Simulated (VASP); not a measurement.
A convergence study with VASP on HfO2 (fluorite): a few settings are varied, all else stays as given below, so the limit is that of these other settings. The cell's lengths are 1 % over those of the tabulated start and one atom is moved, so it is off equilibrium.

```yaml
crystal:
  lattice:
    - [0.00000, 2.56540, 2.56540]
    - [2.56540, 0.00000, 2.56540]
    - [2.56540, 2.56540, 0.00000]
  atoms:
    - { symbol: Hf, position: [0.00000, 0.00000, 0.00000] }
    - { symbol: O, position: [0.25000, 0.25000, 0.25000] }
    - { symbol: O, position: [0.73819, 0.76181, 0.76181] }
```

The numbers are results of PBE GGA, VASP's PBE PAW potentials (set 64) (plane waves; VASP), not measurements. The last row used: 700 eV cut-off, 6×6×6 Γ-centred mesh, Gaussian smearing of 0.050 eV, potentials Hf_pv O.

```csv
setting,E (eV/atom),pressure (GPa),largest force (eV/Å),electronic steps
"ALGO = Normal, EDIFF = 1E-2",-10.0718,-7.97,0.579,10
"ALGO = Normal, EDIFF = 1E-3",-10.0718,-7.75,0.579,10
"ALGO = Normal, EDIFF = 1E-4",-10.0718,-8.01,0.581,11
"ALGO = Normal, EDIFF = 1E-5",-10.0718,-8.03,0.581,13
"ALGO = Normal, EDIFF = 1E-6",-10.0718,-8.04,0.581,13
"ALGO = Normal, EDIFF = 1E-8",-10.0718,-8.04,0.581,16
"ALGO = Normal, EDIFF = 1E-9",-10.0718,-8.04,0.581,17
"ALGO = Fast, EDIFF = 1E-2",-10.0720,-8.49,0.582,10
"ALGO = Fast, EDIFF = 1E-3",-10.0718,-7.74,0.579,11
"ALGO = Fast, EDIFF = 1E-4",-10.0718,-8.04,0.581,13
"ALGO = Fast, EDIFF = 1E-5",-10.0718,-7.97,0.581,14
"ALGO = Fast, EDIFF = 1E-6",-10.0718,-7.98,0.581,15
"ALGO = Fast, EDIFF = 1E-7",-10.0718,-8.05,0.581,23
"ALGO = Fast, EDIFF = 1E-8",-10.0718,-8.05,0.581,24
"ALGO = Fast, EDIFF = 1E-9",-10.0718,-8.04,0.581,29
"ALGO = All, EDIFF = 1E-2",-10.0714,-8.17,0.590,12
"ALGO = All, EDIFF = 1E-3",-10.0717,-8.30,0.584,13
"ALGO = All, EDIFF = 1E-4",-10.0718,-8.01,0.580,15
"ALGO = All, EDIFF = 1E-5",-10.0718,-8.03,0.581,17
"ALGO = All, EDIFF = 1E-6",-10.0718,-8.04,0.581,19
"ALGO = All, EDIFF = 1E-7",-10.0718,-8.04,0.581,20
"ALGO = All, EDIFF = 1E-8",-10.0718,-8.04,0.581,22
"ALGO = All, EDIFF = 1E-9",-10.0718,-8.04,0.581,23
```

Left out are rungs that failed or repeat a setting and relaxations that didn't move; long series are thinned to 24 rows.

The compound is HfO2 in the fluorite structure, the high-temperature cubic form, which is unstable at 0 K; the monoclinic form is the stable one. The cell was not relaxed at this level, it is distorted from the ideal structure.
